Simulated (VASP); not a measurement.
OSZICAR of a VASP run on Zn$_{36}$O$_{35}$:

File OSZICAR:
```
       N       E                     dE             d eps       ncg     rms          rms(c)
DAV:   1    -0.396364686085E+03   -0.39636E+03   -0.24051E+01  1881   0.429E+01    0.103E+01
DAV:   2    -0.396180735875E+03    0.18395E+00   -0.11786E+01  1872   0.141E+01    0.344E+00
DAV:   3    -0.396215266842E+03   -0.34531E-01   -0.95426E-01  2007   0.414E+00    0.194E+00
DAV:   4    -0.396219794216E+03   -0.45274E-02   -0.15112E-01  1728   0.911E-01    0.110E+00
DAV:   5    -0.396214828564E+03    0.49657E-02   -0.42285E-03  2214   0.369E-01    0.647E-01
DAV:   6    -0.396212898543E+03    0.19300E-02   -0.15205E-03  1971   0.152E-01    0.389E-01
DAV:   7    -0.396212347524E+03    0.55102E-03   -0.83105E-04  1791   0.723E-02    0.234E-01
DAV:   8    -0.396212162681E+03    0.18484E-03   -0.12336E-04  1503   0.473E-02    0.136E-01
DAV:   9    -0.396212097171E+03    0.65510E-04   -0.68463E-05  1728   0.227E-02    0.795E-02
DAV:  10    -0.396212071574E+03    0.25597E-04   -0.90517E-06  1080   0.160E-02    0.479E-02
DAV:  11    -0.396212061518E+03    0.10056E-04   -0.16507E-05   918   0.118E-02    0.287E-02
DAV:  12    -0.396212056530E+03    0.49879E-05   -0.29610E-06   891   0.146E-02
   1 F= -.39621206E+03 E0= -.39621206E+03  d E =-.129610E-17  mag=     1.0000
```

Q: Which electronic solver shows in the log?

A: It is blocked Davidson (ALGO = Normal, or the opening steps of other solvers). The INCAR had ALGO = Normal.

Q: How was spin treated?

A: Collinear spin (ISPIN = 2): the summary line carries one mag value, 1.00 μB in the cell.

Q: Can the final energy be trusted as converged?

A: The calculation finished and met its thresholds. It stopped with EDIFF = 1E-5, NELM = 50 (HSE06 screened hybrid, plane waves, VASP's PBE PAW potentials (set 64)).  The cell is charged, with a uniform compensating background. The supercell is sampled at Γ alone, which is coarse: total energies, pressure and levels can be off, energies of defects by several tenths of an eV.

The cell is a supercell with a defect, built from ZnO (wurtzite): vac_O, charge -1. The cell's shape comes from a PBE relaxation. The total moment is imposed (NUPDOWN), so this need not be the lowest spin state.
